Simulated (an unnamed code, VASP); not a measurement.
# B2O3 (glassy B2O3): VASP beside the unnamed code, part 2 of 2

Wanted: the spread between two codes on one cell, functional and k mesh. Of the first pair: The structure shown is the start of the unnamed-code relaxation below; VASP solves that cell, so the two are compared at the walk's first step.

VASP 6.6.1 and the unnamed code.

So far. Step 3 (VASP: single point, PBEsol, start cell, pair 1): The run ends at a pressure of -1.13 GPa, with forces up to 0.52 eV/Å.

### 6. VASP: single point, PBEsol, relaxed atoms in a fixed cell, pair 2

Level of this step: PBEsol, spin-polarised from a ferromagnetic start; plane waves and PAW (B, O) (VASP).

The same cell, functional, mesh and smearing now go to VASP, with its own data sets.

INCAR

```
SYSTEM = B2O3
PREC = Accurate
ENCUT = 520
EDIFF = 1E-06
NELM = 200
ISMEAR = -1
SIGMA = 0.01
LREAL = Auto
ALGO = Normal
GGA = PS
NELECT = 625
NBANDS = 416
ISPIN = 2
MAGMOM = 0 -0 -0 0 -0 -0 0 0 0 0 0 0 0 0 0 0 0 0 0 0 0 0 0.08 -0 0 -0 0 -0 0.08 0 0 0 0 0.01 0 0 0 0 -0 0.01 0 0 0 0 0 0 0 0 0 -0 -0 0 0 0 0 0.01 0 0.01 0 0 0 0 0 0.02 0 0 0 0 0.02 0 0 0 0.02 0 -0 0 0 0 0.03 0 0 0 0 0 0 -0 -0 0 -0 -0 0 0 0 0 0 0 0 0 0 0 0 0 0 0 0 -0 -0 0 0 0 0 0 0 0 0 -0 0 0 0 0.04 0 0 0 0 0 -0 0 0 0 0
LORBIT = 11
LWAVE = .FALSE.
LCHARG = .FALSE.
ISIF = 2
LASPH = .TRUE.
GGA_COMPAT = .FALSE.
NCORE = 4
```

POSCAR

```
B2O3
1.0
   11.4347300000      0.0000000000      0.0000000000
    0.0000000000     11.4347300000      0.0000000000
    0.0000000000      0.0000000000     11.4347300000
B O
52 78
Direct
    0.5058600000      0.6905900000      0.9961300000
    0.4132900000      0.2497800000      0.6156200000
    0.2833900000      0.5305800000      0.5352500000
    0.7469600000      0.2245400000      0.8793100000
    0.1426900000      0.2260800000      0.2560900000
    0.8839300000      0.7211000000      0.9697400000
    0.8886200000      0.6694900000      0.4045100000
    0.7355400000      0.3336800000      0.3387300000
    0.5382300000      0.9253300000      0.8768200000
    0.2985300000      0.7425900000      0.6085100000
    0.8299300000      0.4272900000      0.8327400000
    0.4071900000      0.3873100000      0.2232600000
    0.0597600000      0.4430400000      0.2179000000
    0.7024700000      0.4127300000      0.1276500000
    0.7878800000      0.1145200000      0.3771500000
    0.5635900000      0.0471600000      0.2424300000
    0.0273500000      0.3333200000      0.8921000000
    0.3861400000      0.0281600000      0.9914300000
    0.0824400000      0.9495300000      0.7517600000
    0.2052000000      0.8439000000      0.3092900000
    0.0203600000      0.1021700000      0.9180600000
    0.8641800000      0.9632100000      0.2435100000
    0.5466500000      0.8129800000      0.1891500000
    0.2068300000      0.3440200000      0.6170200000
    0.4990300000      0.0846300000      0.4619200000
    0.6784100000      0.0906800000      0.0584000000
    0.1659900000      0.0457600000      0.3886700000
    0.0304000000      0.9694800000      0.0900000000
    0.4134800000      0.7676800000      0.3078600000
    0.2472700000      0.6538000000      0.9875800000
[... 94 atom lines left out ...]
    0.0964000000      0.3000400000      0.6399600000
    0.7880300000      0.5306600000      0.7868100000
    0.9542000000      0.9314100000      0.1721100000
    0.0005300000      0.2161600000      0.8851600000
    0.1749900000      0.9968200000      0.6928400000
    0.7822700000      0.8990200000      0.6215900000
```

KPOINTS

```
Automatic mesh
0
Gamma
1 1 1
0 0 0
```

Potentials, in the order of the species: B and O (PBE family, release 64).

The run is started by

```console
> mpirun -np 16 vasp_gam
```

The log of the run:

```text
[banner, memory and clock lines left out]
running   16 mpi-ranks, on    1 nodes
[...]
[... a notice as in an earlier step ...]

 LDA part: xc-table for (Slater+PW92), standard interpolation
 POSCAR, INCAR and KPOINTS ok, starting setup
[...]
entering main loop
       N       E                     dE             d eps       ncg     rms          rms(c)
DAV:   1     0.571558557744E+04    0.57156E+04   -0.37870E+05  1680   0.149E+03
DAV:   2    -0.661195711866E+03   -0.63768E+04   -0.61031E+04  2032   0.385E+02
DAV:   3    -0.115546957447E+04   -0.49427E+03   -0.48937E+03  1936   0.111E+02
DAV:   4    -0.116457412872E+04   -0.91046E+01   -0.90733E+01  1952   0.163E+01
DAV:   5    -0.116474297309E+04   -0.16884E+00   -0.16867E+00  1936   0.211E+00BRMIX: very serious problems
 the old and the new charge density differ
 old charge density:   624.00000 new  625.00000
    0.622E+01
DAV:   6    -0.107743557435E+04    0.87307E+02   -0.30531E+02  1816   0.272E+01    0.234E+01
DAV:   7    -0.107426943700E+04    0.31661E+01   -0.70792E+00  1920   0.433E+00    0.140E+01
DAV:   8    -0.107287568283E+04    0.13938E+01   -0.39263E+00  1912   0.360E+00    0.168E+00
DAV:   9    -0.107289709231E+04   -0.21409E-01   -0.27682E-01  1872   0.101E+00    0.923E-01
[...]
DAV:  17    -0.107294066262E+04    0.14390E-06   -0.13061E-05  1848   0.713E-03    0.114E-02
DAV:  18    -0.107294066554E+04   -0.29126E-05   -0.22073E-05  1800   0.115E-02    0.671E-03
DAV:  19    -0.107294066534E+04    0.20051E-06   -0.36277E-06  1704   0.501E-03
   1 F= -.10729407E+04 E0= -.10729407E+04  d E =-.209592E-14  mag=     1.0000
```

Parts of OUTCAR (step 6):

```text
 magnetization (x)
# of ion       s       p       d       tot
------------------------------------------
    1        0.001   0.010   0.000   0.011
    2       -0.000  -0.000   0.000  -0.000
    3       -0.000  -0.000   0.000  -0.000
    4        0.000   0.000   0.000   0.000
    5        0.000  -0.000   0.000  -0.000
    6       -0.000  -0.000   0.000  -0.000
[...]
128        0.000  -0.000   0.000   0.000
  129       -0.000   0.000   0.000   0.000
  130        0.000   0.000   0.000   0.000
--------------------------------------------------
tot          0.097   0.548   0.000   0.645
```

The run ends at a pressure of -1.42 GPa, with forces up to 0.11 eV/Å.

### 7. Differences

What differs besides the data sets and the points named for the pairs above, as far as they apply: site moments are counted in spheres of each program's own size. Total energies have different zeros and are not compared.

Both answers:

| quantity | unnamed code | VASP | difference |
| --- | --- | --- | --- |
| total moment (μB) | 1.00 | 1.00 | 0.00 |
| moment on B29 (μB) | 0.08 | 0.19 | -0.10 |
| moment on B23 (μB) | 0.08 | 0.17 | -0.10 |
| moment on O120 (μB) | 0.04 | 0.05 | -0.01 |

Forces on 7 of the 130 atoms, those with the largest forces and the largest differences (eV/Å; atoms numbered as in POSCAR):

| atom | unnamed code x, y, z | VASP x, y, z |
| --- | --- | --- |
| B4 | -0.003, -0.004, 0.006 | -0.068, -0.010, 0.064 |
| B12 | -0.007, 0.002, 0.007 | 0.036, -0.072, -0.021 |
| B13 | 0.009, 0.008, 0.004 | 0.027, -0.073, 0.015 |
| B20 | 0.004, -0.009, -0.035 | -0.058, -0.034, -0.054 |
| B31 | 0.007, 0.014, 0.037 | 0.062, 0.048, 0.023 |
| B44 | 0.000, -0.012, -0.007 | -0.045, -0.083, -0.050 |
| B48 | 0.013, 0.008, -0.014 | 0.069, -0.009, -0.059 |

The forces differ by 22 meV/Å r.m.s., which is 95.0 % of the r.m.s. force of 0.023 eV/Å (both taken over all components). The cell carries a charge of -1 e against a uniform background, so its pressure also hangs on how the neutralising background is counted, and in a defect's cell a gap may be the spacing between its levels. The total moments and the pattern agree; the site moments differ because the programs count them in spheres of different size.

### 8. Results

```json
{
 "r.m.s. force difference (single point, PBEsol, start cell, pair 1)": "22 meV/Å",
 "r.m.s. force difference (single point, PBEsol, relaxed atoms in a fixed cell, pair 2)": "22 meV/Å"
}
```

The r.m.s. force difference is 22 meV/Å (single point, PBEsol, relaxed atoms in a fixed cell, pair 2), beyond the 12 meV/Å picked in this series as the mark of a large difference. What causes the difference of the single point, PBEsol, start cell, pair 1 pair stays open here. What causes the difference of the single point, PBEsol, relaxed atoms in a fixed cell, pair 2 pair stays open here. Such differences can come from data sets, numerical settings and the points named under the comparisons, not from the functional's error against experiment.

[Lines on the potential files, build, host, timing and source positions are cut from VASP's logs without a mark.]

[Logs are printed without paths, hosts, clocks, repeated set-up lines and the standing remarks that a program may print on its own settings, such as how far it seeks lower states.]

[Hosts, paths, dates, database ids (printed as entryN), source tags and the programs' standing remarks are cut or masked in the printed files.]

[VASP runs that did not converge can be left out without a line of their own.]
